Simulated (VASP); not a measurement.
Relaxed, unreconstructed slabs of Ag (fcc). Method: PBE GGA, VASP's PBE PAW potentials (set 64) (plane waves; VASP).

Slab and bulk use different k-meshes, so the surface energy is good to a few per cent at best.

Q: Order the faces (210) [16 atoms], (211) [18 atoms], (110) [10 atoms], (100) [6 atoms], (111) [6 atoms] by surface energy, lowest first.

A: (111) [6 atoms] (0.66 J/m²), (100) [6 atoms] (0.75 J/m²), (211) [18 atoms] (0.80 J/m²), (110) [10 atoms] (0.83 J/m²), (210) [16 atoms] (0.87 J/m²)

Q: And what are their work functions?

A: (210) [16 atoms] 4.14 eV, (211) [18 atoms] 4.26 eV, (110) [10 atoms] 4.25 eV, (100) [6 atoms] 4.26 eV, (111) [6 atoms] 4.53 eV.

Runs of the series that failed, ran out of time, didn't relax or are held back are left out, and each face is given by its thickest slab.

The cell is a thin slab with vacuum, built from Ag (fcc).
